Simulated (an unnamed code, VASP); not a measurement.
# Cross-check of AlInP2 between VASP and the unnamed code

Aim: how closely do two programs agree when they are given the same cell, functional and k mesh? Of the first pair: The structure shown is the start of the unnamed-code relaxation below; VASP solves that cell, so the two are compared at the walk's first step.

Program: the unnamed code. Level of theory: plane waves, with VASP 6.6.1 beside it; LDA. Results are calculated unless marked as measured.

**1. The starting structure**

The cell holds 16 atoms: 4 Al, 8 P and 4 In. Its edges and angles: a = 3.999 Å, b = 3.999 Å, c = 22.624 Å, α = 90.0°, β = 90.0°, γ = 90.0°. It derives from AlP and InP. As first built, before any earlier steps moved the atoms or strained the cell (in the runner's words): kind superlattice; a AlP; b InP; planes_each 8; in_plane_lattice_ang 5.656; series ['offset AlP InP', 5.656, 'in-plane lattice (Å)']. The structure's axis is c.

**2. The unnamed code: relaxation, LDA**

The unnamed code runs on its default PAW (the set named soft_2) files.

The two programs are compared at the cell with which this relaxation starts, whose forces are those of its first step.

input.yaml

```yaml
crystal:
  lattice:
    - [3.9993959544, 0.0, 0.0]
    - [0.0, 3.9993959544, 0.0]
    - [0.0, 0.0, 22.624]
  atoms:
    - { symbol: Al, position: [0.0, 0.0, 0.0] }
    - { symbol: P, position: [0.5, 0.0, 0.0577428837] }
    - { symbol: Al, position: [0.5, 0.5, 0.1154857673] }
    - { symbol: P, position: [0.0, 0.5, 0.173228651] }
    - { symbol: Al, position: [0.0, 0.0, 0.2309715347] }
    - { symbol: P, position: [0.5, 0.0, 0.2887144183] }
    - { symbol: Al, position: [0.5, 0.5, 0.346457302] }
    - { symbol: P, position: [0.0, 0.5, 0.4042001856] }
    - { symbol: In, position: [0.0, 0.0, 0.4619430693] }
    - { symbol: P, position: [0.5, 0.0, 0.5292001856] }
    - { symbol: In, position: [0.5, 0.5, 0.596457302] }
    - { symbol: P, position: [0.0, 0.5, 0.6637144183] }
    - { symbol: In, position: [0.0, 0.0, 0.7309715347] }
    - { symbol: P, position: [0.5, 0.0, 0.798228651] }
    - { symbol: In, position: [0.5, 0.5, 0.8654857673] }
    - { symbol: P, position: [0.0, 0.5, 0.9327428837] }
kpoints:
  mp_grid: { grid: [6, 6, 1] }
scf:
  occupations: { method: fermi_dirac, width: 0.02 }
  n_extra_bands: 16
hamiltonian:
  xc: lda
  pseudopotentials: { kind: paw }
output:
  forces: true
relax:
  f_tol: 0.03
  max_steps: 40
  cell: { fix: [a, b, angles] }
```

Command:

```sh
$ dft run input.yaml --threads 3 --pin off --max-ram 8192MiB --backend cpu --events-out ev --progress --plain --runs-dir out
```

Numbers of over 12 decimals in the logs are rounded to 6 here.

What it wrote:

```text
scf.n_extra_bands = 16 over 52 filled bands (N_el = 104.0): the run solves 68 bands
Engine: dft, x86_64-unknown-linux-gnu
Pseudopotentials: kind: paw
Pseudopotential: Al, paw, valence charge 3, recommended cutoff 420 eV (normal), Al.paw
Pseudopotential: P, paw, valence charge 5, recommended cutoff 420 eV (normal), P.paw
Pseudopotential: In, paw, valence charge 13, recommended cutoff 420 eV (normal), In.paw
Functional definition: SPW92
  exchange = slater_x
  correlation = pw_c
Crystal: 16 atoms, lattice volume = 361.875 Å³
Basis set: ecut = 420 eV, 7091 PW (Γ)
Bands: 68, of which v1, the nominal top of the filled ones, is band 52 counted from 1 (51 counted from 0)
Symmetry: 4 space group operations
Space group: Pmm2 (ITA 25), of the structure as read, at distance tolerance 7.1e-5 Å
k-points: 16 of 36
Non-local potential: Al, projectors of the file, l = 0: 2, l = 1: 2, l = 2: 1
Non-local potential: P, projectors of the file, l = 0: 2, l = 1: 2, l = 2: 2
Non-local potential: In, projectors of the file, l = 0: 2, l = 1: 2, l = 2: 2, l = 3: 2
PAW form: soft (Blöchl's): semilocal exchange-correlation on the pseudo side does not see the compensation charge
PAW frozen core: Al, regenerated for the run's functional, and the local potential with it (the file was generated under x = pbe(κ = 0.804, μ = 0.219515), c = pbe(β = 0.066725))
PAW frozen core: P, regenerated for the run's functional, and the local potential with it (the file was generated under x = pbe(κ = 0.804, μ = 0.219515), c = pbe(β = 0.066725))
PAW frozen core: In, regenerated for the run's functional, and the local potential with it (the file was generated under x = pbe(κ = 0.804, μ = 0.219515), c = pbe(β = 0.066725))
PAW one-centre angular grid: Al, 110 points (default); XC on 64 Gauss nodes
PAW one-centre angular grid: P, 110 points (default); XC on 64 Gauss nodes
PAW one-centre angular grid: In, 590 points (default); XC on 64 Gauss nodes
Initial density: superposition of atomic densities (neutral atoms: chi_scale 0, normalization atom), corrected by the library's trained network
Initial wavefunctions: pseudopotential atomic-orbital guess
Functional: x = slater, c = lda
SCF iter   1: F=—  HF=-29693.768263 eV  |F-HF|=—  |Δ(HF+E_count)|=         —  Δρ=6.60e-3  dr2=2.21e-1  ethr=1.77e-3  ⟨swp⟩=9.3  Hψ=5539  notcnv=0  defer=16
preconditioner: auto → Resta (q_TF=auto, 2.216 Å⁻¹)  ε∞=3.9  [insulator: Δε(μ)=0.829 eV  Ē_g=11.705 eV  σ=0.020 eV  W_gap=1.00  n_scr=58 (ndim 8)  ℏωp=19.9 eV  f_vac=0.000  D(μ)=0.00/eV (n_scr^D=0)  ε∞_Penn≈3.9]
SCF iter   2: F=—  HF=-29693.726984 eV  |F-HF|=—  |Δ(HF+E_count)|=   4.13e-2  Δρ=3.35e-3  dr2=5.07e-2  ethr=2.12e-4  ⟨swp⟩=2.4  Hψ=1624  notcnv=0  defer=120
SCF iter   3: F=—  HF=-29693.713747 eV  |F-HF|=—  |Δ(HF+E_count)|=   1.32e-2  Δρ=4.77e-4  dr2=1.49e-3  ethr=4.88e-5  ⟨swp⟩=2.8  Hψ=1576  notcnv=0  defer=131
SCF iter   4: F=—  HF=-29693.713667 eV  |F-HF|=—  |Δ(HF+E_count)|=   8.00e-5  Δρ=1.21e-4  dr2=8.02e-5  ethr=1.44e-6  ⟨swp⟩=2.1  Hψ=1417  notcnv=0  defer=131
SCF iter   5: F=—  HF=-29693.713797 eV  |F-HF|=—  |Δ(HF+E_count)|=   1.30e-4  Δρ=3.38e-5  dr2=5.36e-6  ethr=7.71e-8  ⟨swp⟩=2.4  Hψ=1729  notcnv=0  defer=131
SCF iter   6: F=—  HF=-29693.713798 eV  |F-HF|=—  |Δ(HF+E_count)|=   1.28e-6  Δρ=6.53e-6  dr2=3.70e-7  ethr=5.15e-9  ⟨swp⟩=2.7  Hψ=1767  notcnv=0  defer=131
SCF iter   7: F=-29693.713798 eV  HF=-29693.713798 eV  |F-HF|=1.11e-8  |Δ(HF+E_count)|=   1.67e-8  Δρ=1.65e-6  dr2=1.94e-8  ethr=9.62e-11  ⟨swp⟩=5.0  Hψ=3638  notcnv=0
SCF 1 converged in 7 iterations: F = -29693.713798 eV  dr2 = 1.94e-8
  greatest PAW one-centre occupation: 0.982 electrons in one spin orbital (limit 2), on the In atom at site 14 (counted from 0), in its partial waves of l = 2
relax step   1: F+E_penalty+E_count = -29693.71379842 eV  Δ(F+E_penalty+E_count) = +0.000e0 eV  max|allowed force component| = 1.610e0 eV/Å  Δτ_max = 0.0000 Å  P = -0.856 GPa  Ω = 361.875 Å³  fix = [a, b, alpha, beta, gamma]  reactions: a -1.154, b -0.317 GPa  (7 SCF iters, dr2 threshold 1.00e-7 eV, accepted)
[...]
relax step   3: F+E_penalty+E_count = -29694.07834930 eV  Δ(F+E_penalty+E_count) = -1.359e-2 eV  max|allowed force component| = 3.314e-2 eV/Å  Δτ_max = 0.0464 Å  P = -0.298 GPa  Ω = 357.783 Å³  energy of the carried Pulay correction = +1.033e-3 eV  fix = [a, b, alpha, beta, gamma]  reactions: a -0.482, b -0.459 GPa  (6 SCF iters, dr2 threshold 1.60e-6 eV, accepted)
[...]
relax step   4: F+E_penalty+E_count = -29694.07843991 eV  Δ(F+E_penalty+E_count) = -9.061e-5 eV  max|allowed force component| = 1.679e-3 eV/Å  Δτ_max = 0.0027 Å  P = -0.331 GPa  Ω = 357.935 Å³  energy of the carried Pulay correction = +9.949e-4 eV  fix = [a, b, alpha, beta, gamma]  reactions: a -0.498, b -0.497 GPa  (6 SCF iters, dr2 threshold 6.86e-8 eV, accepted)
[...]
relax step   5: F+E_penalty+E_count = -29694.07746265 eV  Δ(F+E_penalty+E_count) = +9.773e-4 eV  max|allowed force component| = 1.674e-3 eV/Å  Δτ_max = 0.0000 Å  P = -0.334 GPa  Ω = 357.935 Å³  fix = [a, b, alpha, beta, gamma]  reactions: a -0.499, b -0.499 GPa  stress off target by 2.76e-3 GPa on what of the cell is left free  SCF on the basis re-selected at this cell (its energy is not comparable with the rows above)  (6 SCF iters)
basis re-selected at this cell: Δ(F+E_penalty+E_count) = +9.773e-4 eV, ΔP = -0.003 GPa vs the last step (what re-selecting the basis moved, of the pressure what is left beyond the Pulay correction that the steps carried, after the strain that the cell walked since its last selection, with what the two solves' SCF thresholds leave and, on support functions, any second-order correction that the steps lacked; it is no measure of the basis error at this ecutwfc). The dense FFT grid was sized anew with the basis: this SCF ran on 27×27×150 points, the steps before it on 27×27×160, so part of this shift can come from that change (see relax.cell in the input reference). [rest of the remark cut]
SCF converged after 6 iterations
Free energy (F): -29694.077463 eV
Harris-Foulkes:  -29694.077463 eV  (|F-HF|=0.00e0)
Internal energy: -29694.077463 eV  (E = F + TS)
E sigma→0 (E₀):  -29694.077463 eV
Fermi energy:    6.765320 eV
--- Per-component energies (eV) ---
  E_band       = -216.953839
  E_kinetic    = 1637.117106
  E_local      = -11710.497860  (includes V_loc(G=0)·N_el)
  E_nonlocal   = 1809.079679
  E_hartree    = 5179.540204
  E_xc         = -1501.810722
  E_vxc        = -1009.935515  (∫ρ·V_xc dr)
  E_paw        = -22159.455316  (= ΣΔE_a)
  E_vpaw       = -1301.797804  (= ΣTr[D̂ρ^β])
  E_aug_tail   = 0.000113  (compensation charges beyond the density's cutoff)
  E_ewald      = -2950.350491
  E_core_change = 2.299824  (= ΣΔE_core)
  E_smearing   = -0.000000  (= −TS)
  E_closure    = -0.000000  (closes the sum)
  Σ components = -29694.077463   (vs F -29694.077463, Δ=0.00e0)
--- Forces (eV/Å), atoms counted from 1 ---
  atom   1  Al     0.00000000     0.00000000    -0.00021201
  atom   2  P      0.00000000     0.00000000    -0.00029840
  atom   3  Al     0.00000000     0.00000000     0.00085606
  atom   4  P      0.00000000     0.00000000    -0.00029747
  atom   5  Al     0.00000000     0.00000000    -0.00009691
  atom   6  P      0.00000000     0.00000000     0.00059726
  atom   7  Al     0.00000000     0.00000000     0.00006641
  atom   8  P      0.00000000     0.00000000     0.00023213
  atom   9  In     0.00000000     0.00000000    -0.00060257
  atom  10  P      0.00000000     0.00000000     0.00113368
  atom  11  In     0.00000000     0.00000000    -0.00079384
  atom  12  P      0.00000000     0.00000000    -0.00013637
  atom  13  In     0.00000000     0.00000000     0.00090465
  atom  14  P      0.00000000     0.00000000    -0.00167315
  atom  15  In     0.00000000     0.00000000     0.00091684
  atom  16  P      0.00000000     0.00000000    -0.00057856
  max |Σ_I F_I| component: 1.77e-5 eV/Å
--- Stress (GPa, compression-positive) ---
       -0.499405       0.000000       0.000000
        0.000000      -0.498565       0.000000
        0.000000       0.000000      -0.002762
  P = ⅓ Tr σ = -0.3336 GPa (-3.336 kbar)
--- Relaxed structure (4 steps of the walk, 4 accepted, 1 SCFs on fresh bases) ---
  F+E_penalty+E_count = -29694.07746265 eV   max|allowed force component| = 1.674e-3 eV/Å   (the final SCF, on the basis selected at the relaxed cell)
  cell:  # Å, volume = 357.9350 Å³
    - [3.9993959544, 0.0, 0.0]
    - [0.0, 3.9993959544, 0.0]
    - [0.0, 0.0, 22.377695]
  atoms:
    - { symbol: Al, position: [0.0, 0.0, -0.00535192] }
    - { symbol: P, position: [0.5, 0.0, 0.052569] }
    - { symbol: Al, position: [0.5, 0.5, 0.110520] }
    - { symbol: P, position: [0.0, 0.5, 0.168468] }
    - { symbol: Al, position: [0.0, 0.0, 0.226414] }
    - { symbol: P, position: [0.5, 0.0, 0.284367] }
    - { symbol: Al, position: [0.5, 0.5, 0.342293] }
    - { symbol: P, position: [0.0, 0.5, 0.399249] }
    - { symbol: In, position: [0.0, 0.0, 0.467066] }
    - { symbol: P, position: [0.5, 0.0, 0.534171] }
    - { symbol: In, position: [0.5, 0.5, 0.601320] }
    - { symbol: P, position: [0.0, 0.5, 0.668475] }
    - { symbol: In, position: [0.0, 0.0, 0.735630] }
    - { symbol: P, position: [0.5, 0.0, 0.802779] }
    - { symbol: In, position: [0.5, 0.5, 0.869880] }
    - { symbol: P, position: [0.0, 0.5, 0.937696] }
```

It took 87 s on 3 threads of Intel Xeon at 2.80GHz (Skylake/Cascade Lake), shared host; peak memory 0.88 GiB.

Reading the cycles: dr2 is the Hartree energy of the density residual (eV), the measure of convergence; HF is the Harris–Foulkes estimate of the energy, which meets the free energy F at convergence.

(Part 1 of 2 ends here.)

[Lines on the potential files, build, host, timing and source positions are cut from VASP's logs without a mark.]

[Logs are printed without paths, hosts, clocks, repeated set-up lines and the standing remarks that a program may print on its own settings, such as how far it seeks lower states.]

[Hosts, paths, dates, database ids (printed as entryN), source tags and the programs' standing remarks are cut or masked in the printed files.]

[VASP runs that did not converge can be left out without a line of their own.]
